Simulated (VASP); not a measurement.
# SrLi2SnS4: Sr into a neighbouring Sr vacancy

How hard is this move in SrLi2SnS4: Sr into a neighbouring Sr vacancy? Both ends are relaxed first, then a band of images between them. The start is a cell from a database of measured crystal structures.

Program: VASP 6.6.1. Level of theory: PBE; plane waves and PAW (Sn, Sr_sv, S, Li), in the first sound run; inputs show where later runs differ. Results are calculated unless marked as measured.

## 1. The host crystal

Symmetry: I-42m, No. 121, tetragonal system. The conventional cell has a = 6.659 Å, b = 6.659 Å, c = 7.918 Å, α = 90.00°, β = 90.00°, γ = 90.00°. Sn has 4 S at 2.37 Å nearest. Sr has 8 S at 3.08 to 3.25 Å nearest. Nearest to S lie 1 Sn at 2.37 Å and 2 Li at 2.47 Å and 2 Sr at 3.08 to 3.25 Å. Li has 4 S at 2.47 Å nearest. Farther neighbours and most contacts between anions are not listed.

As a file:

```xyz
8
Lattice="-3.3295 3.3295 3.9590 3.3295 -3.3295 3.9590 3.3295 3.3295 -3.9590" Properties=species:S:1:pos:R:3 pbc="T T T"
Sn    0.0000    0.0000    0.0000
Sr    0.0000    0.0000    3.9590
S     1.9538   -1.9538    5.3157
S     1.9538    1.9538    2.6023
S    -1.9538    1.9538    5.3157
S     1.3757    1.3757   -1.3567
Li    0.0000    3.3295    1.9795
Li    3.3295    0.0000    1.9795
```

## 2. Relax the host

First cell and atoms are relaxed at a raised cutoff, so that later runs start from this functional's own cell.

INCAR reads:

```
SYSTEM = SrLi2SnS4
PREC = Accurate
ENCUT = 350
EDIFF = 1E-06
NELM = 120
ISMEAR = 0
SIGMA = 0.1
LREAL = .FALSE.
ALGO = Normal
GGA = PE
NBANDS = 28
LORBIT = 11
LWAVE = .FALSE.
LCHARG = .FALSE.
KPAR = 6
LASPH = .TRUE.
IBRION = 2
NSW = 40
ISIF = 3
EDIFFG = -0.02
POTIM = 0.4
```

POSCAR reads:

```
SrLi2SnS4
1.0
   -3.3295000000      3.3295000000      3.9590000000
    3.3295000000     -3.3295000000      3.9590000000
    3.3295000000      3.3295000000     -3.9590000000
Sn Sr S Li
1 1 4 2
Direct
    0.0000000000      0.0000000000      0.0000000000
    0.5000000000      0.5000000000      0.0000000000
    0.3779400000      0.9647400000      0.0000000000
    0.6220600000      0.6220600000      0.5868000000
    0.9647400000      0.3779400000      0.0000000000
    0.0352600000      0.0352600000      0.4132000000
    0.7500000000      0.2500000000      0.5000000000
    0.2500000000      0.7500000000      0.5000000000
```

KPOINTS reads:

```
Automatic mesh
0
Gamma
4 4 4
0 0 0
```

Potentials, in the order of the species: Sn, Sr_sv, S and Li (PBE family, release 64).

Started as:

```sh
> mpirun -np 6 vasp_std
```

Output:

```text
[banner, memory and clock lines left out]
running    6 mpi-ranks, on    1 nodes
 distrk:  each k-point on    1 cores,    6 groups
 distr:  one band on    1 cores,    1 groups

 POSCAR found type information on POSCAR SnSrS Li
 POSCAR found :  4 types and       8 ions
|                                                                             |
|           W    W    AA    RRRRR   N    N  II  N    N   GGGG   !!!           |
|           W    W   A  A   R    R  NN   N  II  NN   N  G    G  !!!           |
|           W    W  A    A  R    R  N N  N  II  N N  N  G       !!!           |
|           W WW W  AAAAAA  RRRRR   N  N N  II  N  N N  G  GGG   !            |
|           WW  WW  A    A  R   R   N   NN  II  N   NN  G    G                |
|           W    W  A    A  R    R  N    N  II  N    N   GGGG   !!!           |
|                                                                             |
|     For optimal performance we recommend to set                             |
|       NCORE = 2 up to number-of-cores-per-socket                            |
|     NCORE specifies how many cores store one orbital (NPAR=cpu/NCORE).      |
|     This setting can greatly improve the performance of VASP for DFT.       |
|     The default, NCORE=1 might be grossly inefficient on modern             |
|     multi-core architectures or massively parallel machines. Do your        |
|     Unfortunately you need to use the default for GW and RPA                |
|     calculations (for HF NCORE is supported but not extensively tested      |
|     yet).                                                                   |
|                                                                             |

 LDA part: xc-table for (Slater+PW92), standard interpolation
 POSCAR, INCAR and KPOINTS ok, starting setup
 FFT: planning ... GRIDC
 FFT: planning ... GRID_SOFT
 FFT: planning ... GRID
 WAVECAR not read
 entering main loop
       N       E                     dE             d eps       ncg     rms          rms(c)
DAV:   1     0.170024875247E+03    0.17002E+03   -0.13784E+04   728   0.881E+02
DAV:   2    -0.217854348024E+02   -0.19181E+03   -0.18653E+03   900   0.198E+02
DAV:   3    -0.369314289230E+02   -0.15146E+02   -0.15099E+02  1128   0.550E+01
DAV:   4    -0.372958511637E+02   -0.36442E+00   -0.36366E+00  1088   0.778E+00
DAV:   5    -0.373075928420E+02   -0.11742E-01   -0.11741E-01  1056   0.947E-01    0.159E+01
DAV:   6    -0.357213802103E+02    0.15862E+01   -0.31170E+00   836   0.635E+00    0.114E+01
DAV:   7    -0.355885414506E+02    0.13284E+00   -0.10681E+00   936   0.394E+00    0.450E+00
DAV:   8    -0.355870553977E+02    0.14861E-02   -0.12800E-01   956   0.151E+00    0.565E-01
DAV:   9    -0.355898501449E+02   -0.27947E-02   -0.99466E-03  1040   0.454E-01    0.193E-01
DAV:  10    -0.355908289456E+02   -0.97880E-03   -0.73599E-04   988   0.134E-01    0.115E-01
DAV:  11    -0.355914725419E+02   -0.64360E-03   -0.70038E-04   848   0.129E-01    0.246E-02
DAV:  12    -0.355914969521E+02   -0.24410E-04   -0.27242E-05  1128   0.243E-02    0.189E-02
DAV:  13    -0.355915095248E+02   -0.12573E-04   -0.21772E-05   836   0.202E-02    0.152E-02
DAV:  14    -0.355915092494E+02    0.27534E-06   -0.14043E-06   836   0.494E-03
   1 F= -.35591509E+02 E0= -.35591509E+02  d E =-.355915E+02
 curvature:   0.00 expect dE= 0.000E+00 dE for cont linesearch  0.000E+00
 trial: gam= 0.00000 g(F)=  0.413E-01 g(S)=  0.110E+00 ort = 0.000E+00 (trialstep = 0.100E+01)
 search vector abs. value=  0.151E+00
 bond charge predicted
       N       E                     dE             d eps       ncg     rms          rms(c)
DAV:   1    -0.358800862765E+02   -0.28858E+00   -0.69062E+00   768   0.127E+01    0.382E+00
DAV:   2    -0.357075782927E+02    0.17251E+00   -0.64017E-01   992   0.368E+00    0.147E+00
DAV:   3    -0.356583953142E+02    0.49183E-01   -0.11846E-01  1028   0.147E+00    0.989E-01
DAV:   4    -0.356560205182E+02    0.23748E-02   -0.15136E-02  1232   0.394E-01    0.713E-01
DAV:   5    -0.356561031750E+02   -0.82657E-04   -0.60009E-03  1332   0.274E-01    0.285E-01
DAV:   6    -0.356562641391E+02   -0.16096E-03   -0.45972E-04  1264   0.873E-02    0.386E-02
DAV:   7    -0.356562628776E+02    0.12615E-05   -0.38136E-05  1148   0.226E-02    0.156E-02
DAV:   8    -0.356562628910E+02   -0.13405E-07   -0.19247E-06   836   0.624E-03
   2 F= -.35656263E+02 E0= -.35656263E+02  d E =-.647536E-01
[...]
3 F= -.35657123E+02 E0= -.35657123E+02  d E =-.656138E-01
[...]
4 F= -.35657977E+02 E0= -.35657977E+02  d E =-.853895E-03
[...]
5 F= -.35659024E+02 E0= -.35659024E+02  d E =-.190086E-02
 curvature:  -1.92 expect dE=-0.179E-03 dE for cont linesearch -0.877E-07
 trial: gam= 0.08781 g(F)=  0.719E-04 g(S)=  0.213E-04 ort = 0.679E-05 (trialstep = 0.154E+01)
 search vector abs. value=  0.102E-03
 bond charge predicted
       N       E                     dE             d eps       ncg     rms          rms(c)
DAV:   1    -0.356592415175E+02   -0.21859E-03   -0.10800E-02   760   0.463E-01    0.902E-02
DAV:   2    -0.356591856418E+02    0.55876E-04   -0.68083E-04   924   0.126E-01    0.450E-02
DAV:   3    -0.356591599764E+02    0.25665E-04   -0.38344E-05   932   0.306E-02    0.258E-02
DAV:   4    -0.356591517791E+02    0.81972E-05   -0.22049E-05  1052   0.198E-02    0.140E-02
DAV:   5    -0.356591507218E+02    0.10573E-05   -0.25560E-06   852   0.644E-03    0.600E-03
DAV:   6    -0.356591500415E+02    0.68035E-06   -0.61241E-07   528   0.368E-03
   6 F= -.35659150E+02 E0= -.35659150E+02  d E =-.126137E-03
 trial-energy change:   -0.000126  1 .order   -0.000126   -0.000145   -0.000107
 step:   5.9462(harm=  5.9462)  dis= 0.00455  next Energy=   -35.659303 (dE=-0.279E-03)
 reached required accuracy - stopping structural energy minimisation
```

Elapsed: 27 s, on 6 MPI ranks of Intel Xeon 6975P-C (Granite Rapids), shared host; peak memory 1.6 GiB.

The logs omit lines about the potential files and the build; timing stands in the text.

Parts of OUTCAR (step 2):

```text
ion  position               nearest neighbor table
   1  0.000  0.000  0.000-   4 2.37   6 2.37   5 2.37   3 2.37   2 3.96   2 3.96
   2  0.500  0.500  0.000-   4 3.08   3 3.08   5 3.08   6 3.08   6 3.25   4 3.25   3 3.25   5 3.25
                             8 3.87   8 3.87   7 3.87   8 3.87   7 3.87   8 3.87   7 3.87   7 3.87
   3  0.378  0.965  0.000-   1 2.37   8 2.47   7 2.47   2 3.08   2 3.25
   4  0.622  0.622  0.587-   1 2.37   7 2.47   8 2.47   2 3.08   2 3.25
   5  0.965  0.378  0.000-   1 2.37   7 2.47   8 2.47   2 3.08   2 3.25
   6  0.035  0.035  0.413-   1 2.37   7 2.47   8 2.47   2 3.08   2 3.25
   7  0.750  0.250  0.500-   5 2.47   6 2.47   4 2.47   3 2.47   2 3.87   2 3.87   2 3.87   2 3.87

  LATTYP: Found a body centered tetragonal cell.
 ALAT       =     6.6590000000
 C/A-ratio  =     1.1890674275

 Subroutine GETGRP returns: Found  8 space group operations
 (whereof  8 operations were pure point group operations)

The static configuration has the point symmetry D_2d.

 Found     13 irreducible k-points:

   k-points           NKPTS =     13   k-points in BZ     NKDIM =     13   number of bands    NBANDS=     28

   dimension x,y,z NGX =    40 NGY =   40 NGZ =   40
   dimension x,y,z NGXF=    80 NGYF=   80 NGZF=   80

   ENCUT  =  350.0 eV  25.72 Ry    5.07 a.u.   9.38  9.38  9.38*2*pi/ulx,y,z

   NELECT =      40.0000    total number of electrons

 k-points in reciprocal lattice and weights: Automatic mesh
   0.00000000  0.00000000  0.00000000       0.016
   0.25000000  0.00000000  0.00000000       0.125
   0.50000000  0.00000000  0.00000000       0.062
   0.25000000  0.25000000  0.00000000       0.125
   0.50000000  0.25000000  0.00000000       0.250
  -0.25000000  0.25000000  0.00000000       0.062
   0.50000000  0.50000000  0.00000000       0.031
   0.25000000  0.25000000  0.25000000       0.031
  -0.25000000  0.25000000  0.25000000       0.062
   0.50000000  0.50000000  0.25000000       0.062
  -0.25000000  0.50000000  0.25000000       0.125
  -0.25000000 -0.25000000  0.25000000       0.031
   0.50000000  0.50000000  0.50000000       0.016

 average (electrostatic) potential at core
       1 -46.5831       2 -38.0827       3 -87.8612       4 -87.8612       5 -87.8612
       6 -87.8612       7 -26.8095       8 -26.8095

 E-fermi :   2.5886

 k-point     1 :       0.0000    0.0000    0.0000
  band No.  band energies     occupation
    ...
     16       1.2345      2.00000
     17       1.2764      2.00000
     18       1.6429      2.00000
     19       1.8044      2.00000
     20       1.8044      2.00000
     21       4.5982      0.00000
     22       6.1079      0.00000
     23       6.7104      0.00000
     24       7.1446      0.00000
     25       7.4030      0.00000
    ...

 k-point     2 :       0.2500    0.0000    0.0000
  band No.  band energies     occupation
    ...
     16       1.0033      2.00000
     17       1.0490      2.00000
     18       1.5381      2.00000
     19       1.6925      2.00000
     20       1.7238      2.00000
     21       4.8681      0.00000
     22       6.2222      0.00000
     23       6.5651      0.00000
     24       6.9471      0.00000
     25       7.2579      0.00000
    ...

 k-point     3 :       0.5000    0.0000    0.0000
  band No.  band energies     occupation
    ...
     16       0.9241      2.00000
     17       0.9860      2.00000
     18       1.3224      2.00000
     19       1.5274      2.00000
     20       1.6877      2.00000
     21       4.9404      0.00000
     22       5.9756      0.00000
     23       6.9102      0.00000
     24       7.0297      0.00000
     25       7.2839      0.00000
    ...

  Total        0.0037390      0.0037390      0.0334347      0.0000000      0.0000000      0.0000000
  in kB        0.0328979      0.0328979      0.2941738      0.0000000      0.0000000      0.0000000
  external PRESSURE =       0.1199899 kB  Pullay stress =       0.0000000 kB

  energy-cutoff  :      350.00
  volume of cell :      182.10
      direct lattice vectors                 reciprocal lattice vectors
    -3.357448260  3.357448260  4.038548712     0.000000000  0.148922623  0.123806851
     3.357448260 -3.357448260  4.038548712     0.148922623  0.000000000  0.123806851
     3.357448260  3.357448260 -4.038548712     0.148922623  0.148922623  0.000000000

 POSITION                                       TOTAL-FORCE (eV/Angst)
 -----------------------------------------------------------------------------------
      0.00000      6.71490      0.00000         0.000000      0.000000     -0.000000
      3.35745      3.35745      0.00000        -0.000000      0.000000     -0.000000
      1.96094     -1.96094      5.43473        -0.000246      0.000246     -0.017948
      1.96094      1.96094      2.64236        -0.000246     -0.000246      0.017948
     -1.96094      1.96094      5.43473         0.000246     -0.000246     -0.017948
      1.39651      1.39651     -1.39618         0.000246      0.000246      0.017948
      0.00000      3.35745      2.01927         0.000000      0.000000      0.000000
      3.35745      0.00000      2.01927         0.000000      0.000000     -0.000000
 -----------------------------------------------------------------------------------
    total drift:                               -0.000002     -0.000002      0.000000

  FREE ENERGIE OF THE ION-ELECTRON SYSTEM (eV)
  ---------------------------------------------------
  free  energy   TOTEN  =       -35.6591500415 eV

  energy  without entropy=      -35.6591500415  energy(sigma->0) =      -35.65915004

 reached required accuracy - stopping structural energy minimisation

 total charge
# of ion       s       p       d       tot
------------------------------------------
    1        1.284   1.684   0.358   3.326
    2        2.000   5.758   0.159   7.917
    3        1.333   2.413   0.000   3.746
    4        1.333   2.413   0.000   3.746
    5        1.333   2.413   0.000   3.746
    6        1.333   2.413   0.000   3.746
    7        0.082   0.145   0.000   0.227
    8        0.082   0.145   0.000   0.227
--------------------------------------------------
tot          8.780  17.384   0.517  26.681

[... 3 further parts left out ...]
```

The gap is read on the k-mesh alone, so it is an upper bound where the band edges lie off the mesh. The data set Sn keeps the semicore shell frozen, which is cheaper and a little less accurate. The run keeps the 8 symmetry operations of its start, so it cannot find a distortion of lower symmetry.

Relaxation path:

```
step  energy less that of the first step (eV)  largest force (eV/Å)  pressure (GPa)  volume (Å³)
   1                                   0.0000                0.5175            2.51       175.55
   2                                  -0.0648                0.0578           -0.27       182.63
   3                                  -0.0656                0.0197           -0.01       181.88
   4                                  -0.0665                0.0115            0.00       181.90
   5                                  -0.0675                0.0216            0.03       181.95
   6                                  -0.0676                0.0180            0.01       182.10
```

```csv
"conventional cell, symmetrised",before,after,change
a (Å),6.659,6.715,+0.8 %
b (Å),6.659,6.715,+0.8 %
c (Å),7.918,8.077,+2.0 %
volume (Å³/atom),21.94,22.76,+3.7 %
```

The atoms that moved most (Å, as changes of fractional coordinates times the final cell):

| atom | dx | dy | dz | length |
| --- | --- | --- | --- | --- |
| S3 | -0.009 | 0.009 | 0.012 | 0.018 |
| S5 | 0.009 | -0.009 | 0.012 | 0.018 |
| S6 | 0.009 | 0.009 | -0.012 | 0.018 |
| S4 | -0.009 | -0.009 | -0.012 | 0.018 |

Final coordinates:

```xyz
8
Lattice="-3.3574 3.3574 4.0385 3.3574 -3.3574 4.0385 3.3574 3.3574 -4.0385" Properties=species:S:1:pos:R:3 pbc="T T T"
Sn    0.0000    0.0000    0.0000
Sr    0.0000    0.0000    4.0385
S     1.9609   -1.9609    5.4347
S     1.9609    1.9609    2.6424
S    -1.9609    1.9609    5.4347
S     1.3965    1.3965   -1.3962
Li    0.0000    3.3574    2.0193
Li    3.3574    0.0000    2.0193
```

This step gave:

- electronic cycles: 46
- electrons: 40
- free energy (TOTEN): -35.66 eV
- Fermi energy: 2.589 eV
- labelled metallic, from the levels on this mesh: no
- gap on the k-mesh: 2.432 eV
- least direct gap on the k-mesh: 2.455 eV

The run ended after 6 ionic steps, 0.068 eV below its first step, once forces and stress met EDIFFG = -0.02.

(Continued in part 2 of 6.)

[Lines on the potential files, build, host, timing and source positions are cut from VASP's logs without a mark.]

[Logs are printed without paths, hosts, clocks, repeated set-up lines and the standing remarks that a program may print on its own settings, such as how far it seeks lower states.]

[Hosts, paths, dates, database ids (printed as entryN), source tags and the programs' standing remarks are cut or masked in the printed files.]

[Runs that stopped without an error message from VASP are left out.]
